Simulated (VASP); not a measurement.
Computed with PBEsol GGA, VASP's PBE PAW potentials (set 64) (plane waves; VASP).

VASP input:

### INCAR
```
SYSTEM = NbN
PREC = Accurate; ENCUT = 620; LREAL = .False.
LASPH = .True.
EDIFF = 1E-6; NELM = 100; ALGO = Normal
LMAXMIX = 4
ISMEAR = 1; SIGMA = 0.1
GGA = PS
IBRION = 2; NSW = 40; ISIF = 3
EDIFFG = -0.02; PSTRESS = 50
LWAVE = .False.; LCHARG = .False.
```

File POSCAR:
```
NbN
1
    0.0000000000     2.1886747133     2.1886747133
    2.1886747133     0.0000000000     2.1886747133
    2.1886747133     2.1886747133     0.0000000000
Nb N
1 1
Direct
  0.0000000000   0.0000000000   0.0000000000
  0.5000000000   0.5000000000   0.5000000000
```

**KPOINTS**
```
Automatic mesh
0
Gamma
14 14 14
```

POTCAR, in this order: Nb_sv N (PBE.64 set). Program: vasp_std.

Predict the energy per atom (σ→0), volume per atom, band gap (on the k-mesh).

| Quantity | Value |
|---|---|
| energy per atom (σ→0) | -1056.4 kJ/mol of atoms |
| band gap (on the k-mesh) | none (metal, semimetal or under 0.01 eV) |
| volume per atom | 10.34 Å³/atom |

**OSZICAR**
```
...
DAV:   2    -0.219210820623E+02    0.11376E+00   -0.37689E-01  3512   0.930E+00    0.119E+00
DAV:   3    -0.218935022263E+02    0.27580E-01   -0.13898E-01  4839   0.409E+00    0.460E-01
DAV:   4    -0.218956308486E+02   -0.21286E-02   -0.40627E-03  3545   0.624E-01    0.281E-01
DAV:   5    -0.218975141209E+02   -0.18833E-02   -0.34533E-03  4866   0.332E-01    0.112E-01
DAV:   6    -0.218979510482E+02   -0.43693E-03   -0.55988E-04  4829   0.284E-01    0.643E-02
DAV:   7    -0.218979885277E+02   -0.37480E-04   -0.14941E-04  5052   0.985E-02    0.670E-03
DAV:   8    -0.218979884085E+02    0.11916E-06   -0.37974E-06  3294   0.191E-02
   3 F= -.21252912E+02 E0= -.21252672E+02  d E =-.478580E-02
```

The compound is NbN in the rock salt structure, the cubic δ form, which competes with hexagonal ones. This run relaxes it under an external pressure of 5 GPa. F and E0 in the last line of OSZICAR include the pressure–volume term, while the energy in the table leaves it out. Symmetry was kept, so distortions that lower it aren't found. VASP warned that the highest band is occupied, so more bands are needed.
